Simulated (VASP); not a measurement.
Calculation: PBE GGA, VASP's PBE PAW potentials (set 64) (plane waves; VASP).

VASP input:

File POSCAR:
```
Si on HfO2
1
    3.8402970000     0.0000000000     0.0000000000
   -1.9201480000     3.3257950000     0.0000000000
    0.0000000000     0.0000000000    31.4874240000
O Hf Si
6 3 6
Direct
  0.3333330000   0.6666670000   0.2381900000
  0.6666670000   0.3333330000   0.3313370000
  0.0000000000   0.0000000000   0.2847640000
  0.0000000000   0.0000000000   0.4244830000
  0.3333330000   0.6666670000   0.3779100000
  0.6666670000   0.3333330000   0.4710560000
  0.6666670000   0.3333330000   0.2614770000
  0.0000000000   0.0000000000   0.3546230000
  0.3333330000   0.6666670000   0.4477700000
  0.6666670000   0.3333330000   0.5626450000
  0.0000000000   0.0000000000   0.5377500000
  0.3333330000   0.6666670000   0.6622270000
  0.6666670000   0.3333330000   0.6373320000
  0.0000000000   0.0000000000   0.7618100000
  0.3333330000   0.6666670000   0.7369140000
```

### INCAR
```
ALGO=Normal
DIPOL=0.5 0.5 0.5
EDIFF=1E-5
EDIFFG=-0.03
ENCUT=450
GGA=PE
IBRION=2
IDIPOL=3
ISIF=2
ISMEAR=1
LASPH=.TRUE.
LCHARG=.FALSE.
LDIPOL=.TRUE.
LMAXMIX=6
LREAL=Auto
LWAVE=.TRUE.
NELM=100
NELMIN=4
NSW=70
PREC=Normal
SIGMA=0.1
SYMPREC=1E-4
SYSTEM=Si on HfO2
```

### KPOINTS
```
Automatic mesh
0
Gamma
7 7 1
0 0 0
```

POTCAR, in this order: O Hf Si (PBE.64 set). Program: vasp_std.

### Question
What will the output report for the number of irreducible k-points (NKPTS), largest plane-wave count, number of space-group operations, FFT grid (NGX, NGY, NGZ)?

### Answer

The number of irreducible k-points (NKPTS) comes out as 8 and the largest plane-wave count is 8797. The number of space-group operations comes out as 6 and the FFT grid (NGX, NGY, NGZ) is 20 × 20 × 168.

The cell is a stack of two materials on one in-plane lattice.
